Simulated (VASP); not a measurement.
## HfGe: relaxation of cell and atoms with PBE

Crystal: HfGe.

```xyz
2
Lattice="3.6543 0.0000 0.0000 0.0000 3.6543 0.0000 0.0000 0.0000 3.3105" Properties=species:S:1:pos:R:3 pbc="T T T"
Hf    0.0000    0.0000    1.6552
Ge    1.8271    1.8271    1.6552
```

The cell was built by a generator and needn't be a form met in nature.

* Program: VASP 6.6.1
* Task: relaxation of cell and atoms
* Functional: PBE
* Potentials or basis: VASP PAW PBE potentials, release 64 (Hf_pv, Ge_d)
* Cutoff: 520 eV
* k mesh: 6 × 6 × 6
* Occupations: gaussian, width 0.15 eV
* Spin: no spin polarisation
* Further INCAR settings: PREC = Normal; ALGO = Fast; EDIFF = 0.0001; IBRION = 2; EDIFFG = -0.08; NSW = 24; ISIF = 3

The relaxed volume is 22.52 Å³/atom, the relaxed cell is a = 3.844 Å, b = 3.844 Å, c = 3.047 Å, α = 90.00°, β = 90.00°, γ = 90.00° and the space group after relaxing (to 0.05 Å) is P4/mmm (No. 123). The energy gained by relaxing is 160.4 meV/atom and the ionic steps are 11. The pressure after relaxing is -0.2 GPa and the band gap on the k mesh is none (metal or under the smearing width).

Stress tensor (GPa, compression positive):
```
-0.47  0.00  0.00
 0.00 -0.47  0.00
 0.00  0.00  0.34
```

Step by step:
```tsv
step	energy change (eV)	largest force (eV/Å)	pressure (GPa)	volume (Å³)
1	0.0000	0.0000	8.92	44.21
2	-0.0271	0.0000	-9.50	52.16
3	-0.2432	0.0000	-3.62	48.02
4	-0.3170	0.0000	-1.77	45.64
5	-0.3173	0.0000	-1.30	45.36
6	-0.3174	0.0000	-1.80	45.44
7	-0.3140	0.0000	1.43	43.91
8	-0.3212	0.0000	2.52	44.88
9	-0.3200	0.0000	-1.85	45.16
10	-0.3208	0.0000	0.44	45.02
11	-0.3207	0.0000	-0.20	45.03
```

Final structure:
```yaml
crystal:
  lattice:
    - [3.84429, 0.00000, 0.00000]
    - [0.00000, 3.84429, 0.00000]
    - [0.00000, 0.00000, 3.04713]
  atoms:
    - { symbol: Hf, position: [0.00000, 0.00000, 0.50000] }
    - { symbol: Ge, position: [0.50000, 0.50000, 0.50000] }
```

Levels at points of the mesh, in eV from the Fermi level:
| k point | band 10 | band 11 | band 12 | band 13 | band 14 | band 15 |
| --- | --- | --- | --- | --- | --- | --- |
| (0.00, 0.00, 0.00) | -1.69 | -0.99 | 0.55 | 0.55 | 1.82 | 4.13 |
| (0.50, 0.00, 0.00) | -5.37 | -2.00 | -1.11 | 2.72 | 3.01 | 4.50 |
| (0.50, 0.50, 0.00) | -2.60 | -2.60 | -1.92 | 2.56 | 3.69 | 3.69 |
| (0.00, 0.00, 0.50) | -3.54 | 0.27 | 0.68 | 0.68 | 2.44 | 2.57 |
| (0.50, 0.00, 0.50) | -3.77 | -3.14 | -0.86 | 1.06 | 1.61 | 3.03 |
| (0.50, 0.50, 0.50) | -1.69 | -1.15 | -1.15 | -0.16 | -0.16 | 3.37 |

Run time: 67 s on 1 thread of Intel(R) Xeon(R) Platinum 8259CL CPU @ 2.50GHz (Skylake/Cascade Lake) (shared host), peak memory 0.15 GiB.

The run has no spin-orbit coupling, so splittings on Hf are missing.
